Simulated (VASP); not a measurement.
Level of theory: PBE GGA, VASP's PBE PAW potentials (set 64) (plane waves; VASP 6.6.1).

VASP ran on this input.

**INCAR**
```
! general
SYSTEM  = Mg31FO31
PREC    = Normal
ENCUT   = 400
LREAL   = Auto
LASPH   = .TRUE.
ISYM    = 0
NELECT  = 254.0

! electronic loop
EDIFF   = 1E-5
NELM    = 100
NELMIN  = 4
ALGO    = Fast

! smearing
ISMEAR  = 0
SIGMA   = 0.05

! functional
GGA     = PE

! spin
ISPIN   = 2
MAGMOM  = 63*0.0317
NUPDOWN = 2

! ions
IBRION  = 2
NSW     = 70
ISIF    = 2
EDIFFG  = -0.03

! output
LWAVE   = .TRUE.
LCHARG  = .FALSE.
LORBIT  = 10
```

**KPOINTS**
```
K-points
0
Gamma
 1 1 1
```

POSCAR:
```
Mg31FO31
1
    8.4869590160     0.0000000000     0.0000000000
    0.0000000000     8.4869590160    -0.0000000000
   -0.0000000000    -0.0000000000     8.4869590160
Mg O F
31 31 1
Direct
  0.5000000000   0.0000000000   0.0000000000
  0.7490320000   0.2470080000  -0.0049400000
  0.7500000000   0.0000000000   0.2500000000
  0.0000000000   0.0000000000   0.0000000000
  0.2552320000   0.2536070000   0.0057410000
  0.7462650000   0.7469490000   0.0044350000
  0.2500000000   0.0000000000   0.2500000000
  0.4962870000   0.2522290000   0.2524170000
  0.7516400000   0.4995450000   0.2446920000
  0.5000000000   0.0000000000   0.5000000000
  0.7500000000   0.2500000000   0.5000000000
  0.7500000000   0.0000000000   0.7500000000
  0.0000000000   0.5000000000   0.0000000000
  0.2506680000   0.7476560000   0.0055910000
  0.0000000000   0.2500000000   0.2500000000
  0.2498880000   0.5015690000   0.2445130000
  0.5030650000   0.7471770000   0.2452600000
  0.0000000000   0.0000000000   0.5000000000
  0.2500000000   0.2500000000   0.5000000000
  0.5000000000   0.5000000000   0.5000000000
  0.7500000000   0.7500000000   0.5000000000
  0.2500000000   0.0000000000   0.7500000000
  0.5000000000   0.2500000000   0.7500000000
  0.7500000000   0.5000000000   0.7500000000
  0.0000000000   0.7500000000   0.2500000000
  0.0000000000   0.5000000000   0.5000000000
  0.2500000000   0.7500000000   0.5000000000
  0.0000000000   0.2500000000   0.7500000000
  0.2500000000   0.5000000000   0.7500000000
  0.5000000000   0.7500000000   0.7500000000
  0.0000000000   0.7500000000   0.7500000000
  0.7500000000   0.2500000000   0.2500000000
  0.0000000000   0.5000000000   0.2500000000
  0.0000000000   0.2500000000   0.5000000000
  0.2500000000   0.2500000000   0.2500000000
  0.7500000000   0.7500000000   0.2500000000
  0.0000000000   0.0000000000   0.2500000000
  0.5000000000   0.2500000000   0.5000000000
  0.7500000000   0.5000000000   0.5000000000
  0.0000000000   0.7500000000   0.5000000000
  0.7500000000   0.2500000000   0.7500000000
  0.0000000000   0.5000000000   0.7500000000
  0.0000000000   0.2500000000   0.0000000000
  0.2500000000   0.7500000000   0.2500000000
  0.5000000000   0.0000000000   0.2500000000
  0.2500000000   0.5000000000   0.5000000000
  0.5000000000   0.7500000000   0.5000000000
  0.7500000000   0.0000000000   0.5000000000
  0.2500000000   0.2500000000   0.7500000000
  0.5000000000   0.5000000000   0.7500000000
  0.7500000000   0.7500000000   0.7500000000
  0.0000000000   0.0000000000   0.7500000000
  0.5027420000   0.2523920000   0.0026760000
  0.7540750000   0.5017240000  -0.0023430000
  0.0000000000   0.7500000000   0.0000000000
  0.2500000000   0.0000000000   0.5000000000
  0.2500000000   0.7500000000   0.7500000000
  0.5000000000   0.0000000000   0.7500000000
  0.2507650000   0.4946020000   0.0016680000
  0.4990080000   0.7528320000   0.0010010000
  0.7500000000   0.0000000000   0.0000000000
  0.2500000000   0.0000000000   0.0000000000
  0.4960760000   0.5002500000   0.2552910000
```

POTCAR, in this order: Mg O F (PBE.64 set). Program: vasp_gam.

Output of the run:

### OSZICAR
```
...
RMM:   7    -0.373957098243E+03   -0.64065E+00   -0.18502E+01   640   0.829E+00    0.117E+01
RMM:   8    -0.373862788604E+03    0.94310E-01   -0.27028E+00   640   0.354E+00    0.690E+00
RMM:   9    -0.374347400397E+03   -0.48461E+00   -0.25565E+00   648   0.340E+00    0.121E+01
RMM:  10    -0.373692659877E+03    0.65474E+00   -0.93935E-01   645   0.208E+00    0.368E+00
RMM:  11    -0.373726180124E+03   -0.33520E-01   -0.16370E-01   640   0.922E-01    0.426E+00
RMM:  12    -0.373686128555E+03    0.40052E-01   -0.11807E-01   646   0.704E-01    0.242E+00
RMM:  13    -0.373681437297E+03    0.46913E-02   -0.68161E-02   642   0.499E-01    0.183E+00
RMM:  14    -0.373678060129E+03    0.33772E-02   -0.22391E-02   640   0.348E-01    0.958E-01
RMM:  15    -0.373680396706E+03   -0.23366E-02   -0.11510E-02   640   0.240E-01    0.615E-01
RMM:  16    -0.373681469289E+03   -0.10726E-02   -0.31410E-03   641   0.141E-01    0.693E-01
RMM:  17    -0.373680649542E+03    0.81975E-03   -0.19507E-03   642   0.106E-01    0.327E-01
RMM:  18    -0.373681627198E+03   -0.97766E-03   -0.12093E-03   646   0.882E-02    0.521E-01
RMM:  19    -0.373680936979E+03    0.69022E-03   -0.76226E-04   642   0.706E-02    0.109E-01
RMM:  20    -0.373681263554E+03   -0.32658E-03   -0.39249E-04   636   0.488E-02    0.146E-01
RMM:  21    -0.373681259337E+03    0.42176E-05   -0.11551E-04   575   0.323E-02    0.648E-02
RMM:  22    -0.373681295095E+03   -0.35758E-04   -0.46645E-05   497   0.180E-02    0.696E-02
RMM:  23    -0.373681281353E+03    0.13742E-04   -0.12847E-05   398   0.102E-02    0.350E-02
RMM:  24    -0.373681286213E+03   -0.48602E-05   -0.93734E-06   387   0.790E-03
   1 F= -.37368129E+03 E0= -.37365418E+03  d E =-.373681E+03  mag=     2.0000
       N       E                     dE             d eps       ncg     rms          rms(c)
DAV:   1    -0.374172850565E+03   -0.49157E+00   -0.11353E+02   680   0.303E+01    0.316E+00
RMM:   2    -0.374298194648E+03   -0.12534E+00   -0.26798E+00   640   0.419E+00    0.342E+00
RMM:   3    -0.374304106041E+03   -0.59114E-02   -0.24133E-01   640   0.130E+00    0.211E+00
RMM:   4    -0.374288815152E+03    0.15291E-01   -0.39561E-02   640   0.496E-01    0.685E-01
RMM:   5    -0.374278068017E+03    0.10747E-01   -0.29619E-02   640   0.373E-01    0.846E-01
RMM:   6    -0.374274181052E+03    0.38870E-02   -0.12725E-02   640   0.242E-01    0.500E-01
RMM:   7    -0.374273379103E+03    0.80195E-03   -0.81129E-03   641   0.181E-01    0.486E-01
RMM:   8    -0.374272676085E+03    0.70302E-03   -0.19208E-03   640   0.997E-02    0.148E-01
RMM:   9    -0.374272805145E+03   -0.12906E-03   -0.65633E-04   621   0.566E-02    0.143E-01
RMM:  10    -0.374272763204E+03    0.41942E-04   -0.18485E-04   598   0.285E-02    0.633E-02
RMM:  11    -0.374272761744E+03    0.14595E-05   -0.98483E-05   594   0.223E-02
   2 F= -.37427276E+03 E0= -.37424589E+03  d E =-.591476E+00  mag=     2.0000
       N       E                     dE             d eps       ncg     rms          rms(c)
DAV:   1    -0.374298981761E+03   -0.26219E-01   -0.10365E+01   768   0.907E+00    0.102E+00
RMM:   2    -0.374308852752E+03   -0.98710E-02   -0.23890E-01   640   0.124E+00    0.111E+00
RMM:   3    -0.374308725737E+03    0.12701E-03   -0.22192E-02   640   0.389E-01    0.561E-01
RMM:   4    -0.374307583634E+03    0.11421E-02   -0.38660E-03   640   0.154E-01    0.204E-01
RMM:   5    -0.374306583392E+03    0.10002E-02   -0.27216E-03   640   0.111E-01    0.207E-01
RMM:   6    -0.374306221300E+03    0.36209E-03   -0.13431E-03   641   0.759E-02    0.111E-01
RMM:   7    -0.374306189308E+03    0.31992E-04   -0.53063E-04   634   0.463E-02    0.108E-01
RMM:   8    -0.374306145033E+03    0.44275E-04   -0.13457E-04   593   0.256E-02    0.628E-02
RMM:   9    -0.374306142664E+03    0.23684E-05   -0.42163E-05   477   0.152E-02
   3 F= -.37430614E+03 E0= -.37428012E+03  d E =-.624856E+00  mag=     2.0000
       N       E                     dE             d eps       ncg     rms          rms(c)
DAV:   1    -0.374387272774E+03   -0.81128E-01   -0.35901E+01   704   0.159E+01    0.153E+00
RMM:   2    -0.374434204534E+03   -0.46932E-01   -0.72840E-01   640   0.201E+00    0.168E+00
RMM:   3    -0.374434087719E+03    0.11681E-03   -0.60995E-02   640   0.624E-01    0.637E-01
RMM:   4    -0.374431955076E+03    0.21326E-02   -0.91190E-03   640   0.229E-01    0.301E-01
RMM:   5    -0.374429909748E+03    0.20453E-02   -0.39387E-03   640   0.139E-01    0.221E-01
RMM:   6    -0.374429025184E+03    0.88456E-03   -0.42912E-03   641   0.132E-01    0.777E-02
RMM:   7    -0.374429078059E+03   -0.52876E-04   -0.44735E-04   629   0.476E-02    0.598E-02
RMM:   8    -0.374429084419E+03   -0.63595E-05   -0.14630E-04   593   0.248E-02    0.668E-02
RMM:   9    -0.374429071572E+03    0.12847E-04   -0.48312E-05   498   0.155E-02    0.371E-02
RMM:  10    -0.374429071905E+03   -0.33243E-06   -0.13762E-05   397   0.918E-03
   4 F= -.37442907E+03 E0= -.37440699E+03  d E =-.122929E+00  mag=     2.0000
       N       E                     dE             d eps       ncg     rms          rms(c)
DAV:   1    -0.374434618447E+03   -0.55469E-02   -0.11431E+01   704   0.897E+00    0.713E-01
RMM:   2    -0.374449081629E+03   -0.14463E-01   -0.21056E-01   640   0.111E+00    0.596E-01
RMM:   3    -0.374449138750E+03   -0.57122E-04   -0.14712E-02   640   0.315E-01    0.239E-01
RMM:   4    -0.374448393792E+03    0.74496E-03   -0.23332E-03   640   0.113E-01    0.132E-01
RMM:   5    -0.374447744302E+03    0.64949E-03   -0.17458E-03   640   0.878E-02    0.104E-01
RMM:   6    -0.374447692214E+03    0.52088E-04   -0.87803E-04   637   0.594E-02    0.927E-02
RMM:   7    -0.374447670660E+03    0.21555E-04   -0.11960E-04   589   0.256E-02    0.315E-02
RMM:   8    -0.374447671706E+03   -0.10465E-05   -0.26104E-05   434   0.116E-02
   5 F= -.37444767E+03 E0= -.37442763E+03  d E =-.141529E+00  mag=     2.0000
       N       E                     dE             d eps       ncg     rms          rms(c)
DAV:   1    -0.374453218334E+03   -0.55477E-02   -0.35438E+00   720   0.545E+00    0.350E-01
RMM:   2    -0.374459158229E+03   -0.59399E-02   -0.73793E-02   640   0.727E-01    0.299E-01
RMM:   3    -0.374459042786E+03    0.11544E-03   -0.44281E-03   640   0.191E-01    0.118E-01
RMM:   4    -0.374458770360E+03    0.27243E-03   -0.78013E-04   640   0.673E-02    0.765E-02
RMM:   5    -0.374458620046E+03    0.15031E-03   -0.41733E-04   640   0.460E-02    0.652E-02
RMM:   6    -0.374458591320E+03    0.28726E-04   -0.18085E-04   626   0.301E-02    0.223E-02
RMM:   7    -0.374458594100E+03   -0.27795E-05   -0.19922E-05   403   0.110E-02
   6 F= -.37445859E+03 E0= -.37443854E+03  d E =-.109224E-01  mag=     2.0000
       N       E                     dE             d eps       ncg     rms          rms(c)
DAV:   1    -0.374458681997E+03   -0.90676E-04   -0.65247E-01   720   0.234E+00    0.152E-01
RMM:   2    -0.374459776306E+03   -0.10943E-02   -0.13629E-02   640   0.313E-01    0.131E-01
RMM:   3    -0.374459757037E+03    0.19269E-04   -0.82004E-04   640   0.822E-02    0.486E-02
RMM:   4    -0.374459706540E+03    0.50497E-04   -0.14823E-04   627   0.292E-02    0.332E-02
RMM:   5    -0.374459681443E+03    0.25096E-04   -0.74103E-05   585   0.194E-02    0.285E-02
RMM:   6    -0.374459675906E+03    0.55377E-05   -0.32646E-05   469   0.127E-02
   7 F= -.37445968E+03 E0= -.37443964E+03  d E =-.120042E-01  mag=     2.0000
       N       E                     dE             d eps       ncg     rms          rms(c)
DAV:   1    -0.374460212565E+03   -0.53112E-03   -0.39195E-01   720   0.183E+00    0.999E-02
RMM:   2    -0.374460835293E+03   -0.62273E-03   -0.76833E-03   640   0.242E-01    0.931E-02
RMM:   3    -0.374460806242E+03    0.29051E-04   -0.46860E-04   640   0.629E-02    0.392E-02
RMM:   4    -0.374460769070E+03    0.37172E-04   -0.10039E-04   602   0.235E-02    0.235E-02
RMM:   5    -0.374460754333E+03    0.14736E-04   -0.62052E-05   578   0.170E-02    0.355E-02
RMM:   6    -0.374460747253E+03    0.70799E-05   -0.21984E-05   404   0.103E-02
   8 F= -.37446075E+03 E0= -.37444063E+03  d E =-.107135E-02  mag=     2.0000
```

File OUTCAR:
```
------------------------ aborting loop because EDIFF is reached ----------------------------------------
  FORCE on cell =-STRESS in cart. coord.  units (eV):
  Direction    XX          YY          ZZ          XY          YZ          ZX
  --------------------------------------------------------------------------------------
  Total      -24.0920956    -24.1187000    -25.9432944     -0.0173188      0.0003623     -0.0219845
  in kB      -63.1435283    -63.2132563    -67.9953777     -0.0453911      0.0009496     -0.0576198
  external PRESSURE =     -64.7840541 kB  Pullay stress =       0.0000000 kB
  volume of cell :      611.30
      direct lattice vectors                 reciprocal lattice vectors
     8.486959016  0.000000000  0.000000000     0.117827834  0.000000000  0.000000000
     0.000000000  8.486959016  0.000000000     0.000000000  0.117827834  0.000000000
     0.000000000  0.000000000  8.486959016     0.000000000  0.000000000  0.117827834
  FREE ENERGIE OF THE ION-ELECTRON SYSTEM (eV)
  ---------------------------------------------------
  free  energy   TOTEN  =      -374.4607472534 eV

  energy  without entropy=     -374.4205082042  energy(sigma->0) =     -374.44062773

 total charge

# of ion       s       p       d       tot
------------------------------------------
    1        0.154   0.186   0.084   0.424
    2        0.142   0.169   0.074   0.385
    3        0.141   0.168   0.072   0.382
    4        0.144   0.172   0.076   0.391
    5        0.142   0.169   0.074   0.385
    6        0.142   0.169   0.074   0.385
    7        0.141   0.169   0.072   0.382
    8        0.143   0.170   0.075   0.388
    9        0.143   0.170   0.075   0.388
   10        0.143   0.171   0.074   0.388
   11        0.142   0.170   0.074   0.385
   12        0.141   0.168   0.073   0.383
   13        0.154   0.186   0.084   0.425
   14        0.142   0.169   0.074   0.385
   15        0.141   0.169   0.072   0.382
   16        0.143   0.170   0.075   0.388
   17        0.143   0.170   0.075   0.388
   18        0.143   0.171   0.074   0.388
   19        0.142   0.170   0.074   0.385
   20        0.150   0.182   0.081   0.414
   21        0.142   0.170   0.074   0.385
   22        0.141   0.169   0.073   0.383
   23        0.141   0.168   0.072   0.381
   24        0.141   0.168   0.073   0.382
   25        0.141   0.169   0.072   0.382
   26        0.143   0.171   0.074   0.388
   27        0.142   0.170   0.074   0.385
   28        0.141   0.169   0.073   0.383
   29        0.141   0.168   0.072   0.381
   30        0.141   0.168   0.072   0.382
   31        0.141   0.168   0.073   0.383
   32        1.567   3.553   0.000   5.120
   33        1.569   3.556   0.000   5.125
   34        1.566   3.551   0.000   5.118
   35        1.567   3.553   0.000   5.120
   36        1.567   3.553   0.000   5.120
   37        1.566   3.556   0.000   5.122
   38        1.568   3.541   0.000   5.109
   39        1.568   3.541   0.000   5.109
   40        1.566   3.551   0.000   5.117
   41        1.567   3.550   0.000   5.117
   42        1.568   3.546   0.000   5.114
   43        1.569   3.535   0.000   5.105
   44        1.567   3.553   0.000   5.120
   45        1.569   3.555   0.000   5.125
   46        1.568   3.542   0.000   5.109
   47        1.568   3.541   0.000   5.109
   48        1.566   3.551   0.000   5.117
   49        1.567   3.550   0.000   5.117
   50        1.575   3.528   0.000   5.102
   51        1.567   3.550   0.000   5.117
   52        1.567   3.553   0.000   5.120
   53        1.573   3.536   0.000   5.108
   54        1.572   3.536   0.000   5.109
   55        1.569   3.535   0.000   5.104
   56        1.566   3.551   0.000   5.117
   57        1.567   3.550   0.000   5.117
   58        1.568   3.546   0.000   5.114
   59        1.572   3.537   0.000   5.109
   60        1.572   3.537   0.000   5.109
   61        1.569   3.535   0.000   5.105
   62        1.569   3.535   0.000   5.104
   63        1.769   4.427   0.000   6.195
--------------------------------------------------
tot         54.829 119.626   2.308 176.762

 magnetization (x)

# of ion       s       p       d       tot
------------------------------------------
    1       -0.001   0.002  -0.000   0.000
    2       -0.001   0.000  -0.000  -0.001
    3       -0.000  -0.000  -0.000  -0.001
    4       -0.001   0.000  -0.000  -0.001
    5       -0.001   0.000  -0.000  -0.001
    6       -0.001   0.000  -0.000  -0.001
    7       -0.000  -0.000  -0.000  -0.001
    8       -0.001  -0.000  -0.000  -0.001
    9       -0.001  -0.000  -0.000  -0.001
   10       -0.001  -0.000  -0.000  -0.001
   11       -0.001  -0.000  -0.000  -0.001
   12       -0.001   0.000  -0.000  -0.001
   13       -0.001   0.002  -0.000   0.000
   14       -0.001   0.000  -0.000  -0.001
   15       -0.000  -0.000  -0.000  -0.001
   16       -0.001  -0.000  -0.000  -0.001
   17       -0.001  -0.000  -0.000  -0.001
   18       -0.000   0.000  -0.000  -0.001
...
```
(Selected blocks of OUTCAR.)

CONTCAR:
```
Mg31FO31
   1.00000000000000
     8.4869590160000001    0.0000000000000000    0.0000000000000000
     0.0000000000000000    8.4869590160000001    0.0000000000000000
     0.0000000000000000    0.0000000000000000    8.4869590160000001
  Mg              O               F
    31    31     1
Direct
     0.5001160429215830    0.0001518531347974    0.9973590309913213
     0.7443674532786564    0.2557809007964208    0.9997603863104543
     0.7506375231130117    0.0000210264171665    0.2490966877326294
     0.0001578208055769    0.9999371001474588    0.9993691099768590
     0.2562839481259744    0.2559419110736993    0.0002412074718163
     0.7441037665742158    0.7439021569759747    0.9997861123653375
     0.2493699981383244    0.9999239438867475    0.2493934743167856
     0.5001059496720768    0.2434077210418801    0.2449687070616410
     0.7568227656198521    0.4998202017312507    0.2441990964968038
     0.4999723699933238    0.9999303608489972    0.5022650900101324
     0.7492604538858249    0.2508822765989625    0.5001048179957143
     0.7495560834597558    0.9998494910457720    0.7506025837662857
     0.0002865525567789    0.4997760624724593    0.9970096668025336
     0.2560535130144526    0.7439843001932751    0.0002339009186150
     0.0001455542315246    0.2491882177164666    0.2491847625535638
     0.2432126413242779    0.5000043901087486    0.2448060984357597
     0.4999897571827792    0.7566610948544993    0.2446368496272050
     0.9999837730477166    0.9999143835169793    0.5007360436884772
     0.2508652710882473    0.2508646069546074    0.5003333799358114
     0.4999778018814283    0.5001313828100789    0.5059814510755233
     0.7490874606916481    0.7489809251184079    0.4999662318106705
     0.2505641549684817    0.9999966344959559    0.7509105518399664
     0.5001589791997889    0.2552278299357755    0.7568539908488388
     0.7449107360545997    0.4999603761966300    0.7566260390206946
     0.9998764514441755    0.7506102295017477    0.2490850182993019
     0.9999910512884412    0.4999998587340278    0.5020447357200654
     0.2508250560362286    0.7491207456725523    0.5002928439340497
     0.0002325559197784    0.2503196753293343    0.7507097937852690
     0.2553611091791366    0.4999375931218560    0.7569243077059890
     0.4999946377885071    0.7447647557529242    0.7570707258532935
     0.0001066530832278    0.7494869150526448    0.7507683383405970
     0.7472663513655138    0.2528922169194346    0.2494740908484141
     0.0000576570988779    0.4998875619548819    0.2520813884593438
     0.0000939882560053    0.2499649087679074    0.4993509675071810
     0.2529340228498889    0.2528408614939211    0.2497378805071870
     0.7470502799974970    0.7468434112880371    0.2492656297336062
     0.9999455834470383    0.9999194780443623    0.2505548686450220
     0.5000244757530188    0.2516273708859954    0.4965700536241847
     0.7484454045169844    0.4999504460014316    0.4961882394456174
     0.9999375877970909    0.7499262139774463    0.4992849314501014
     0.7493107371604701    0.2507554577106169    0.7501838624410516
     0.0001911109581735    0.4999178063278215    0.7476292735609319
     0.0002110300856439    0.2482670659591865    0.0004873465715849
     0.2528454618513510    0.7471553010351462    0.2496269442694934
     0.5000786291590918    0.0000275670352671    0.2523314611105901
     0.2515158777540434    0.5000574023246037    0.4966006690121706
     0.4999804469770960    0.7484600752290067    0.4964851891134295
     0.7499494635336984    0.9998935066310283    0.4991972885590478
     0.2510428921179867    0.2508430351240499    0.7504737860915980
     0.5001147002024954    0.5000243787492415    0.7396314462360395
     0.7491464698256672    0.7490593074632876    0.7502333968617074
     0.0001213541778230    0.9998921051060043    0.7495066394285361
     0.5003243205045661    0.2368146042006763    0.0020553899075813
     0.7637217361828426    0.4998638897356762    0.0014732303015416
     0.0001924248865474    0.7515370026361192    0.0005409984740388
     0.2500312316546550    0.9999206771294451    0.4994823340839733
     0.2509519783589445    0.7491658539473139    0.7505134584862994
     0.5000361801706695    0.0000856981915711    0.7478789437624400
     0.2368390552855103    0.4998745334722682    0.0020269591113361
     0.5000388464259183    0.7634868532367002    0.0019732074453269
     0.7516612808948782    0.9999188537086665    0.0004763663613476
     0.2486289025216995    0.0001892952959792    0.0008010457472696
     0.4996756326589226    0.4999983391788151    0.2625636781500116
```

At this cut-off the stress carries a Pulay error, which pulls relaxed volumes low. The cell is charged, with a uniform compensating background. The supercell is sampled at Γ alone, which is coarse: total energies, pressure and levels can be off, energies of defects by several tenths of an eV.

The cell is a supercell with a defect, built from MgO (rock salt): F_O-vac_Mg, charge +1.
